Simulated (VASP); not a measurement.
## BaIn2As2: relaxation of cell and atoms with PBEsol

Crystal: BaIn2As2.

```
CELL_PARAMETERS angstrom
10.24534 0.00000 0.00296
0.00000 4.31970 0.00000
-1.28620 0.00000 13.28036
ATOMIC_POSITIONS crystal
Ba 0.18575 0.50000 0.78552
Ba 0.81425 0.50000 0.21448
Ba 0.50000 0.00000 0.00000
Ba 0.00000 0.00000 0.50000
In 0.20128 0.50000 0.33291
In 0.79872 0.50000 0.66709
In 0.41253 0.50000 0.22210
In 0.58747 0.50000 0.77790
In 0.11604 0.00000 0.06878
In 0.88396 0.00000 0.93122
In 0.39336 0.00000 0.55814
In 0.60664 0.00000 0.44186
As 0.23331 0.50000 0.53503
As 0.76669 0.50000 0.46497
As 0.27016 0.50000 0.03660
As 0.72984 0.50000 0.96340
As 0.05524 0.00000 0.26374
As 0.94476 0.00000 0.73626
As 0.57314 0.00000 0.23916
As 0.42686 0.00000 0.76084
```

The cell comes from a database or a generator and needn't be the stable form of this composition.

```json
{
 "Program": "VASP 6.6.1",
 "Task": "relaxation of cell and atoms",
 "Functional": "PBEsol",
 "Potentials or basis": "VASP PAW PBE potentials, release 64 (Ba_sv, In_d, As)",
 "Cutoff": "600 eV",
 "k mesh": "4 × 6 × 2",
 "Occupations": "gaussian, width 0.03 eV",
 "Spin": "no spin polarisation",
 "Further INCAR settings": "ALGO = Normal; EDIFF = 1e-07; IBRION = 2; EDIFFG = -0.005; NSW = 90; ISIF = 3"
}
```

```
Energy gained by relaxing    : 0.0 meV/atom
Ionic steps                  : 6
Pressure after relaxing      : 0.0 GPa
Largest force after relaxing : 0.005 eV/Å
Band gap on the k mesh       : 0.01 eV, direct
```

Forces on the atoms (eV/Å):
```
Ba   0.000  0.000 -0.001
Ba   0.000  0.000  0.001
Ba   0.000  0.000  0.000
Ba   0.000  0.000  0.000
In  -0.001  0.000  0.003
In   0.001  0.000 -0.003
In   0.003  0.000 -0.004
In  -0.003  0.000  0.004
In   0.001  0.000  0.000
In  -0.001  0.000  0.000
In  -0.001  0.000  0.002
In   0.001  0.000 -0.002
As   0.002  0.000 -0.001
As  -0.002  0.000  0.001
As  -0.002  0.000 -0.003
As   0.002  0.000  0.003
As   0.000  0.000 -0.003
As   0.000  0.000  0.003
As  -0.001  0.000  0.001
As   0.001  0.000 -0.001
```

Final structure:
```yaml
crystal:
  lattice:
    - [10.24742, 0.00000, 0.00506]
    - [0.00000, 4.31886, 0.00000]
    - [-1.28374, 0.00000, 13.27871]
  atoms:
    - { symbol: Ba, position: [0.18569, 0.50000, 0.78551] }
    - { symbol: Ba, position: [0.81431, 0.50000, 0.21449] }
    - { symbol: Ba, position: [0.50000, 0.00000, 0.00000] }
    - { symbol: Ba, position: [0.00000, 0.00000, 0.50000] }
    - { symbol: In, position: [0.20128, 0.50000, 0.33283] }
    - { symbol: In, position: [0.79872, 0.50000, 0.66717] }
    - { symbol: In, position: [0.41244, 0.50000, 0.22194] }
    - { symbol: In, position: [0.58756, 0.50000, 0.77806] }
    - { symbol: In, position: [0.11601, 0.00000, 0.06870] }
    - { symbol: In, position: [0.88399, 0.00000, 0.93130] }
    - { symbol: In, position: [0.39334, 0.00000, 0.55822] }
    - { symbol: In, position: [0.60666, 0.00000, 0.44178] }
    - { symbol: As, position: [0.23321, 0.50000, 0.53503] }
    - { symbol: As, position: [0.76679, 0.50000, 0.46497] }
    - { symbol: As, position: [0.27019, 0.50000, 0.03649] }
    - { symbol: As, position: [0.72981, 0.50000, 0.96351] }
    - { symbol: As, position: [0.05529, 0.00000, 0.26378] }
    - { symbol: As, position: [0.94471, 0.00000, 0.73622] }
    - { symbol: As, position: [0.57307, 0.00000, 0.23902] }
    - { symbol: As, position: [0.42693, 0.00000, 0.76098] }
```

Levels at points of the mesh, in eV from the valence-band top:
| k point | band 90 | band 91 | band 92 | band 93 | band 94 | band 95 |
| --- | --- | --- | --- | --- | --- | --- |
| (0.00, 0.00, 0.00) | -1.20 | -0.94 | -0.90 | 0.55 | 0.89 | 1.05 |
| (0.50, 0.00, 0.00) | -0.46 | -0.31 | -0.16 | 0.39 | 0.50 | 0.72 |
| (0.00, 0.50, 0.00) | -1.78 | -1.54 | -1.07 | 0.71 | 0.75 | 1.34 |
| (0.50, 0.50, 0.00) | -1.31 | -1.29 | -1.26 | 0.73 | 1.00 | 1.06 |
| (0.00, 0.00, 0.50) | -1.05 | -0.67 | -0.65 | 0.63 | 0.66 | 1.01 |
| (0.50, 0.00, 0.50) | -0.50 | -0.43 | 0.00 | 0.01 | 0.34 | 0.64 |
| (0.00, 0.50, 0.50) | -1.19 | -1.18 | -1.08 | 0.62 | 1.19 | 1.32 |
| (0.50, 0.50, 0.50) | -1.27 | -1.14 | -0.81 | 0.62 | 0.70 | 1.00 |

It took 31 min on 8 MPI ranks on Intel(R) Xeon(R) Platinum 8488C (Sapphire Rapids) (shared host), peak memory 0.52 GiB a rank.

Caveat: the PAW data sets were made with another functional, which shifts forces and pressure a little; spin-orbit coupling is left out, which moves the levels of the heavy elements. A k mesh can miss the band edges.
